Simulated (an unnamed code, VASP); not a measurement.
# Cross-check of Ti between VASP and the unnamed code, part 2 of 2

Aim: how closely do two programs agree when they are given the same cell, functional and k mesh? The two relaxations start from unlike cells of this crystal (the structure described is the unnamed code's start), so only their ends are compared.

VASP 6.6.1 and the unnamed code.

So far: Starting point; the unnamed code: relaxation of cell and atoms, PBEsol.

### 3. VASP: relaxation of cell and atoms, PBEsol

Level of this step: PBEsol; plane waves and PAW (Ti_sv) (VASP).

Its own start cell and the same functional, mesh and smearing now go to VASP, with its own data sets.

Lines of VASP's logs that name or quote its potential files are left out.

Input file INCAR:

```
SYSTEM = Ti
PREC = Accurate
ENCUT = 500
EDIFF = 1E-07
NELM = 120
ISMEAR = -1
SIGMA = 0.05
LREAL = .FALSE.
ALGO = Normal
GGA = PS
NBANDS = 59
LASPH = .TRUE.
LORBIT = 11
LWAVE = .FALSE.
LCHARG = .FALSE.
ISIF = 3
IBRION = 2
NSW = 80
EDIFFG = -0.005
GGA_COMPAT = .FALSE.
NELMIN = 4
KPAR = 2
```

Input file POSCAR:

```
Ti
1.0
    5.7983799216      0.0000000001      0.0000000000
   -2.8991899656      5.0215443181      0.0000000000
    0.0000000000      0.0000000000      4.5849143329
Ti
8
Direct
    0.1666666700      0.3333333300      0.7500000000
    0.3333333300      0.1666666700      0.2500000000
    0.1666666700      0.8333333300      0.7500000000
    0.3333333300      0.6666666700      0.2500000000
    0.6666666700      0.3333333300      0.7500000000
    0.8333333300      0.1666666700      0.2500000000
    0.6666666700      0.8333333300      0.7500000000
    0.8333333300      0.6666666700      0.2500000000
```

Input file KPOINTS:

```
Automatic mesh
0
Gamma
7 7 8
0 0 0
```

The projector-augmented-wave data sets are Ti_sv (PBE family, release 64).

The run is started by

```sh
mpirun -np 2 vasp_std
```

Numbers of over 12 decimals in the logs are rounded to 6 here.

Log:

```text
[banner, memory and clock lines left out]
running    2 mpi-ranks, on    1 nodes
 distrk:  each k-point on    1 cores,    2 groups
 distr:  one band on    1 cores,    1 groups

 POSCAR found type information on POSCAR Ti
 POSCAR found :  1 types and       8 ions
|                                                                             |
|               ----> ADVICE to this user running VASP <----                  |
|                                                                             |
|     You enforced a specific xc type in the INCAR file but a different       |
|     [... a line on the potential file left out ...]
|     I HOPE YOU KNOW WHAT YOU ARE DOING!                                     |
|                                                                             |

 LDA part: xc-table for (Slater+PW92), standard interpolation
 POSCAR, INCAR and KPOINTS ok, starting setup
 FFT: planning ... GRIDC
 FFT: planning ... GRID_SOFT
 FFT: planning ... GRID
 WAVECAR not read
 entering main loop
       N       E                     dE             d eps       ncg     rms          rms(c)
DAV:   1     0.136982892521E+04    0.13698E+04   -0.46699E+04  4744   0.201E+03
DAV:   2     0.121771714791E+03   -0.12481E+04   -0.12228E+04  4720   0.630E+02
DAV:   3    -0.475696503441E+02   -0.16934E+03   -0.16055E+03  7312   0.198E+02
DAV:   4    -0.735869525222E+02   -0.26017E+02   -0.25611E+02  6824   0.677E+01
DAV:   5    -0.756046523182E+02   -0.20177E+01   -0.20087E+01  7477   0.156E+01    0.258E+01
DAV:   6    -0.666842640246E+02    0.89204E+01   -0.30748E+01  5896   0.372E+01    0.642E+00
DAV:   7    -0.666408807164E+02    0.43383E-01   -0.44508E+00  6338   0.908E+00    0.424E+00
DAV:   8    -0.667884853675E+02   -0.14760E+00   -0.12851E+00  6001   0.759E+00    0.152E+00
DAV:   9    -0.667475215406E+02    0.40964E-01   -0.27187E-01  6194   0.311E+00    0.168E-01
DAV:  10    -0.667484133729E+02   -0.89183E-03   -0.23053E-02  7110   0.581E-01    0.297E-01
DAV:  11    -0.667489952257E+02   -0.58185E-03   -0.30241E-03  6279   0.279E-01    0.669E-02
DAV:  12    -0.667489445400E+02    0.50686E-04   -0.65090E-04  6155   0.133E-01    0.365E-02
DAV:  13    -0.667489420935E+02    0.24465E-05   -0.44605E-05  7424   0.325E-02    0.631E-03
DAV:  14    -0.667489412839E+02    0.80959E-06   -0.60285E-06  6386   0.143E-02    0.307E-03
DAV:  15    -0.667489422551E+02   -0.97122E-06   -0.13596E-06  5229   0.356E-03    0.629E-04
DAV:  16    -0.667489422998E+02   -0.44651E-07   -0.11096E-07  3728   0.213E-03
   1 F= -.66748942E+02 E0= -.66717018E+02  d E =-.667489E+02
 curvature:   0.00 expect dE= 0.000E+00 dE for cont linesearch  0.000E+00
 trial: gam= 0.00000 g(F)=  0.249E-41 g(S)=  0.330E-04 ort = 0.000E+00 (trialstep = 0.100E+01)
 search vector abs. value=  0.330E-04
 bond charge predicted
       N       E                     dE             d eps       ncg     rms          rms(c)
DAV:   1    -0.667495969622E+02   -0.65471E-03   -0.17678E-02  6336   0.106E+00    0.211E-01
DAV:   2    -0.667489739048E+02    0.62306E-03   -0.33053E-03  6175   0.376E-01    0.780E-02
DAV:   3    -0.667489126615E+02    0.61243E-04   -0.58593E-04  5746   0.102E-01    0.260E-02
DAV:   4    -0.667489289380E+02   -0.16276E-04   -0.16640E-04  6158   0.605E-02    0.641E-03
DAV:   5    -0.667489388932E+02   -0.99553E-05   -0.34995E-05  6231   0.270E-02    0.129E-02
DAV:   6    -0.667489462979E+02   -0.74047E-05   -0.14501E-05  5648   0.117E-02    0.657E-03
DAV:   7    -0.667489476377E+02   -0.13398E-05   -0.16498E-06  5034   0.582E-03    0.285E-03
DAV:   8    -0.667489483682E+02   -0.73054E-06   -0.84642E-07  5079   0.534E-03    0.681E-04
DAV:   9    -0.667489482764E+02    0.91850E-07   -0.66667E-08  3097   0.189E-03
   2 F= -.66748948E+02 E0= -.66717039E+02  d E =-.597659E-05
 trial-energy change:   -0.000006  1 .order   -0.000007   -0.000033    0.000019
 step:   0.6053(harm=  0.6401)  dis= 0.00000  next Energy=   -66.748952 (dE=-0.972E-05)
 reached required accuracy - stopping structural energy minimisation
```

From OUTCAR (step 3):

```text
ion  position               nearest neighbor table
   1  0.167  0.333  0.750-   2 2.84   2 2.84   6 2.84   6 2.84   4 2.84   4 2.84   5 2.90   5 2.90
                             7 2.90   7 2.90   3 2.90   3 2.90
   2  0.333  0.167  0.250-   1 2.84   1 2.84   5 2.84   5 2.84   3 2.84   3 2.84   6 2.90   6 2.90
                             8 2.90   8 2.90   4 2.90   4 2.90
   3  0.167  0.833  0.750-   4 2.84   4 2.84   8 2.84   8 2.84   2 2.84   2 2.84   7 2.90   7 2.90
                             5 2.90   5 2.90   1 2.90   1 2.90
   4  0.333  0.667  0.250-   3 2.84   3 2.84   7 2.84   7 2.84   1 2.84   1 2.84   8 2.90   8 2.90
                             6 2.90   6 2.90   2 2.90   2 2.90
   5  0.667  0.333  0.750-   6 2.84   6 2.84   2 2.84   2 2.84   8 2.84   8 2.84   1 2.90   1 2.90
                             3 2.90   3 2.90   7 2.90   7 2.90
   6  0.833  0.167  0.250-   5 2.84   5 2.84   1 2.84   1 2.84   7 2.84   7 2.84   2 2.90   2 2.90
                             4 2.90   4 2.90   8 2.90   8 2.90
   7  0.667  0.833  0.750-   8 2.84   8 2.84   4 2.84   4 2.84   6 2.84   6 2.84   3 2.90   3 2.90
                             1 2.90   1 2.90   5 2.90   5 2.90
   8  0.833  0.667  0.250-   7 2.84   7 2.84   3 2.84   3 2.84   5 2.84   5 2.84   4 2.90   4 2.90
                             2 2.90   2 2.90   6 2.90   6 2.90

  LATTYP: Found a hexagonal cell.
 ALAT       =     5.7983799216
 C/A-ratio  =     0.7907233391

 Subroutine GETGRP returns: Found 24 space group operations
 (whereof 12 operations were pure point group operations)

The static configuration has the point symmetry D_3d.
 The point group associated with its full space group is D_6h.

 Found     40 irreducible k-points:

   k-points           NKPTS =     40   k-points in BZ     NKDIM =     40   number of bands    NBANDS=     59

   dimension x,y,z NGX =    42 NGY =   42 NGZ =   36
   dimension x,y,z NGXF=    84 NGYF=   84 NGZF=   72

   ENCUT  =  500.0 eV  36.75 Ry    6.06 a.u.  10.57 10.57  8.36*2*pi/ulx,y,z

   NELECT =      96.0000    total number of electrons

 k-points in reciprocal lattice and weights: Automatic mesh
   0.00000000  0.00000000  0.00000000       0.003
   0.14285714  0.00000000  0.00000000       0.015
   0.28571429  0.00000000  0.00000000       0.015
   0.42857143  0.00000000  0.00000000       0.015
   0.14285714  0.14285714  0.00000000       0.015
   0.28571429  0.14285714  0.00000000       0.031
   0.42857143  0.14285714  0.00000000       0.015
   0.28571429  0.28571429  0.00000000       0.015
   0.00000000  0.00000000  0.12500000       0.005
[...]
0.42857143  0.14285714  0.50000000       0.015
   0.28571429  0.28571429  0.50000000       0.015

 average (electrostatic) potential at core
       1 -71.7782       2 -71.7782       3 -71.7782       4 -71.7782       5 -71.7782
       6 -71.7782       7 -71.7782       8 -71.7782

 E-fermi :   8.6455

 k-point     1 :       0.0000    0.0000    0.0000
  band No.  band energies     occupation
    ...
     42       6.6861      2.00000
     43       6.6861      2.00000
     44       8.0641      1.99998
     45       8.0641      1.99998
     46       8.0641      1.99998
     47       9.1124      0.00018
     48       9.1124      0.00018
     49       9.1124      0.00018
     50       9.3092      0.00000
     51       9.3092      0.00000
    ...

 k-point     2 :       0.1429    0.0000    0.0000
  band No.  band energies     occupation
    ...
     42       6.7250      2.00000
     43       6.7722      2.00000
     44       7.9839      2.00000
     45       7.9839      2.00000
     46       8.0304      1.99999
     47       9.0712      0.00040
     48       9.0712      0.00040
     49       9.1589      0.00007
     50       9.1590      0.00007
     51       9.2482      0.00001
    ...

 k-point     3 :       0.2857    0.0000    0.0000
  band No.  band energies     occupation
    ...
     43       7.0263      2.00000
     44       7.7738      2.00000
     45       7.7738      2.00000
     46       8.0149      1.99999
     47       8.6213      1.23792
     48       8.7477      0.22943
     49       8.9400      0.00552
     50       8.9400      0.00552
     51       9.2939      0.00000
     52       9.3172      0.00000
    ...

  Total        0.0229471      0.0229471      0.0354974     -0.0000000      0.0000000      0.0000000
  in kB        0.2756020      0.2756020      0.4263352     -0.0000000      0.0000000      0.0000000
  external PRESSURE =       0.3258464 kB  Pullay stress =       0.0000000 kB

  energy-cutoff  :      500.00
  volume of cell :      133.40
      direct lattice vectors                 reciprocal lattice vectors
     5.796634633  0.000000000  0.000000000     0.172513892  0.099600942  0.000000000
    -2.898317321  5.020032854  0.000000000    -0.000000000  0.199201884  0.000000000
     0.000000000  0.000000000  4.584299764     0.000000000 -0.000000000  0.218135823

 POSITION                                       TOTAL-FORCE (eV/Angst)
 -----------------------------------------------------------------------------------
      0.00000      1.67334      3.43822         0.000000      0.000000     -0.000000
      1.44916      0.83667      1.14607        -0.000000     -0.000000      0.000000
     -1.44916      4.18336      3.43822         0.000000     -0.000000      0.000000
     -0.00000      3.34669      1.14607        -0.000000      0.000000      0.000000
      2.89832      1.67334      3.43822         0.000000     -0.000000     -0.000000
      4.34748      0.83667      1.14607        -0.000000      0.000000      0.000000
      1.44916      4.18336      3.43822         0.000000     -0.000000     -0.000000
      2.89832      3.34669      1.14607        -0.000000      0.000000      0.000000
 -----------------------------------------------------------------------------------
    total drift:                               -0.000073      0.000042     -0.000000

  FREE ENERGIE OF THE ION-ELECTRON SYSTEM (eV)
  ---------------------------------------------------
  free  energy   TOTEN  =       -66.7489482764 eV

  energy  without entropy=      -66.6851292946  energy(sigma->0) =      -66.71703879

 reached required accuracy - stopping structural energy minimisation

 total charge
# of ion       s       p       d       tot
------------------------------------------
    1        2.260   6.130   1.913  10.303
    2        2.260   6.130   1.913  10.303
    3        2.260   6.130   1.913  10.303
    4        2.260   6.130   1.913  10.303
    5        2.260   6.130   1.913  10.303
    6        2.260   6.130   1.913  10.303
    7        2.260   6.130   1.913  10.303
    8        2.260   6.130   1.913  10.303
--------------------------------------------------
tot         18.079  49.039  15.303  82.421

[... 3 further parts left out ...]
```

CONTCAR:

```
Ti
   1.00000000000000
     5.7966346329704725    0.0000000001016081    0.0000000000000000
    -2.8983173212823732    5.0200328538043486    0.0000000000000000
     0.0000000000000000    0.0000000000000000    4.5842997641839958
  Ti
     8
Direct
     0.1666666699999979    0.3333333300000021    0.7500000000000000
     0.3333333300000021    0.1666666699999979    0.2500000000000000
     0.1666666699999979    0.8333333300000021    0.7500000000000000
     0.3333333300000021    0.6666666699999979    0.2500000000000000
     0.6666666699999979    0.3333333300000021    0.7500000000000000
     0.8333333300000021    0.1666666699999979    0.2500000000000000
     0.6666666699999979    0.8333333300000021    0.7500000000000000
     0.8333333300000021    0.6666666699999979    0.2500000000000000
```

The run keeps the 24 symmetry operations of its start, so it cannot find a distortion of lower symmetry.

### 4. Side by side

Known differences besides the potentials themselves: the cutoff is 600 eV in the unnamed code and 500 eV in VASP; the unnamed code makes its cores anew for this functional, VASP keeps those of its PBE data sets; the unnamed code adds a Pulay correction to the stress that steers its cell, VASP none. Total energies have different zeros and are not compared.

The two programs side by side:

| quantity | unnamed code | VASP | difference |
| --- | --- | --- | --- |
| volume (Å³) | 133.79 | 133.40 | +0.29 % |
| edge a after relaxation, in the typed setting (Å) | 5.802 | 5.797 | +0.09 % |
| edge c after relaxation, in the typed setting (Å) | 4.590 | 4.584 | +0.12 % |

### 5. Outcome

| Quantity | Value |
| --- | --- |
| difference in volume (relaxation of cell and atoms, PBEsol) | 0.29 % |

In words: The difference in volume is 0.29 % (relaxation of cell and atoms, PBEsol), within the 1.2 % picked in this series as the mark of a large difference, as far as the stopping tolerances let one tell. How closely two codes agree says nothing of how well the functional describes the real material.

[Lines on the potential files, build, host, timing and source positions are cut from VASP's logs without a mark.]

[Logs are printed without paths, hosts, clocks, repeated set-up lines and the standing remarks that a program may print on its own settings, such as how far it seeks lower states.]

[Hosts, paths, dates, database ids (printed as entryN), source tags and the programs' standing remarks are cut or masked in the printed files.]

[VASP runs that did not converge can be left out without a line of their own.]
